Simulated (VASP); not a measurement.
# Ga2PN: band structure with PBEsol

Ga2PN:

```
CELL_PARAMETERS angstrom
-2.48966 -4.97931 -2.48966
-4.97931 2.48966 2.48966
0.00000 4.97931 -4.97931
ATOMIC_POSITIONS crystal
Ga 0.50000 0.25000 0.87500
Ga 0.50000 0.25000 0.37500
Ga 0.00000 0.00000 0.50000
Ga 0.00000 0.00000 0.00000
Ga 0.50000 0.75000 0.62500
Ga 0.00000 0.50000 0.75000
Ga 0.50000 0.75000 0.12500
Ga 0.00000 0.50000 0.25000
N 0.87500 0.31250 0.96875
N 0.87500 0.31250 0.46875
N 0.37500 0.06250 0.59375
N 0.37500 0.06250 0.09375
P 0.87500 0.81250 0.71875
P 0.37500 0.56250 0.84375
P 0.87500 0.81250 0.21875
P 0.37500 0.56250 0.34375
```

The cell comes from a database or a generator and needn't be the stable form of this composition.

| Property | Result |
| --- | --- |
| Program | VASP 6.6.1 |
| Task | band structure |
| Functional | PBEsol |
| Potentials or basis | VASP PAW PBE potentials, release 64 (Ga_d, N, P) |
| Cutoff | 520 eV |
| k mesh | 5 × 4 × 4 |
| Occupations | gaussian, width 0.02 eV |
| Spin | no spin polarisation |
| Further INCAR settings | ALGO = Normal; EDIFF = 1e-06 |

```yaml
Pressure: 5.0 GPa
Largest_force: 4.468 eV/Å
Band_gap_on_the_k_mesh: 1.32 eV
Band_gap_along_the_path: 1.26 eV
```

Forces in eV/Å, atoms in the order of the input:
```
Ga   2.243 -2.292 -2.291
Ga   2.243 -2.292 -2.291
Ga  -4.383  0.017  0.017
Ga  -4.383  0.017  0.017
Ga  -2.184  2.204  2.204
Ga   4.468 -0.032 -0.032
Ga  -2.184  2.204  2.204
Ga   4.468 -0.032 -0.032
N    0.185 -0.038 -0.038
N    0.185 -0.038 -0.038
N   -0.103 -0.034 -0.034
N   -0.103 -0.034 -0.034
P   -0.356  0.096  0.096
P    0.130  0.078  0.078
P   -0.356  0.096  0.096
P    0.130  0.078  0.078
```

Stress tensor (GPa, compression positive):
```
 4.17  0.19  0.19
 0.19  5.47 -0.36
 0.19 -0.36  5.47
```

Levels at the corners of the path, in eV from the valence-band top:
```
point  band 68  band 69  band 70  band 71  band 72  band 73  band 74  band 75  band 76  band 77
    X    -1.78    -1.17    -1.17    -0.50    -0.50     2.85     2.85     3.47     3.47     4.04
    Γ    -1.07    -1.06    -0.10    -0.07     0.00     1.32     2.16     3.10     3.17     3.55
    Γ    -1.07    -1.06    -0.10    -0.07     0.00     1.32     2.16     3.10     3.17     3.55
    Y    -1.07    -1.06    -1.05    -0.92    -0.92     1.44     1.81     2.97     3.11     3.27
    L    -1.64    -0.94    -0.94    -0.75    -0.75     2.90     2.90     3.31     3.31     4.15
    Γ    -1.07    -1.06    -0.10    -0.07     0.00     1.32     2.16     3.10     3.17     3.55
    Γ    -1.07    -1.06    -0.10    -0.07     0.00     1.32     2.16     3.10     3.17     3.55
    Z    -1.85    -1.06    -1.05    -0.79    -0.44     1.44     1.81     2.57     2.75     2.97
    N    -1.94    -1.66    -1.66    -1.42    -1.42     2.69     2.69     3.16     3.16     3.68
    Γ    -1.07    -1.06    -0.10    -0.07     0.00     1.32     2.16     3.10     3.17     3.55
    Γ    -1.07    -1.06    -0.10    -0.07     0.00     1.32     2.16     3.10     3.17     3.55
    M    -1.07    -0.65    -0.63    -0.63    -0.49     1.26     1.37     2.66     3.10     3.69
    R    -1.69    -1.43    -1.43    -1.05    -1.05     2.67     2.67     2.87     2.87     3.85
    Γ    -1.07    -1.06    -0.10    -0.07     0.00     1.32     2.16     3.10     3.17     3.55
```

It took 10 min on 8 MPI ranks on Intel(R) Xeon(R) Platinum 8259CL CPU @ 2.50GHz (Skylake/Cascade Lake) (shared host), peak memory 1.1 GiB a rank.

Caveat: the PAW data sets were made with another functional, which shifts forces and pressure a little.
